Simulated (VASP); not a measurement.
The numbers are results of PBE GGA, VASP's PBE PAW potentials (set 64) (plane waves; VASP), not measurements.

VASP input:

INCAR:
```
! general
SYSTEM =Ho
PREC   =Accurate
ENCUT  =480   ! plane-wave cut-off (eV)
LREAL  =.False.
LASPH  =.True.   ! aspherical one-centre terms

! electronic loop
EDIFF  =1E-7   ! SCF stop (eV)
NELM   =100   ! most electronic steps
ALGO   =Normal
LMAXMIX=6   ! l cut-off of mixed one-centre charges

! smearing
ISMEAR =1   ! Methfessel-Paxton
SIGMA  =0.1   ! width (eV)

! functional
GGA    =PE

! ions
ISIF   =2

! output
LWAVE  =.False.
LCHARG =.False.
```

**KPOINTS**
```
Automatic mesh
0
Gamma
12 12 6
0 0 0
```

### POSCAR
```
Ho
1
    1.8039385620    -3.1245132989    -0.0000000000
    1.8039385620     3.1245132989    -0.0000000000
   -0.0000000000    -0.0000000000     5.5562598342
Ho
2
Direct
  0.3749086953   0.7082426953   0.2500000000
  0.6666670000   0.3333330000   0.7500000000
```

POTCAR, in this order: Ho_3 (PBE.64 set). Program: vasp_std.

The 4f electrons are frozen in the core of the lanthanide potential, so 4f levels and their magnetism are missing.

Problem. Estimate the energy per atom (σ→0), largest force, band gap (on the k-mesh).

Solution. 
| Property | Result |
|---|---|
| energy per atom (σ→0) | -4.507 eV/atom |
| band gap (on the k-mesh) | none (metal, semimetal or under 0.01 eV) |
| largest force | 0.00435 Ha/bohr |

**OSZICAR**
```
...
DAV:   7    -0.901404711095E+01   -0.85193E-02   -0.47520E-02 12253   0.296E+00    0.306E-01
DAV:   8    -0.901377351475E+01    0.27360E-03   -0.29087E-03 11363   0.589E-01    0.619E-02
DAV:   9    -0.901379205091E+01   -0.18536E-04   -0.21390E-04 12968   0.174E-01    0.336E-02
DAV:  10    -0.901378580353E+01    0.62474E-05   -0.28195E-05 12935   0.556E-02    0.445E-02
DAV:  11    -0.901378655231E+01   -0.74878E-06   -0.27051E-06 12553   0.167E-02    0.337E-03
DAV:  12    -0.901378678195E+01   -0.22964E-06   -0.19107E-07  7554   0.571E-03    0.205E-03
DAV:  13    -0.901378672236E+01    0.59594E-07   -0.49294E-08  6328   0.671E-03
   1 F= -.90137867E+01 E0= -.90140109E+01  d E =0.672670E-03
```

The compound is Ho in the hcp structure. The first atom was moved on purpose by 0.15 Å along x from its hcp site, which causes the force.
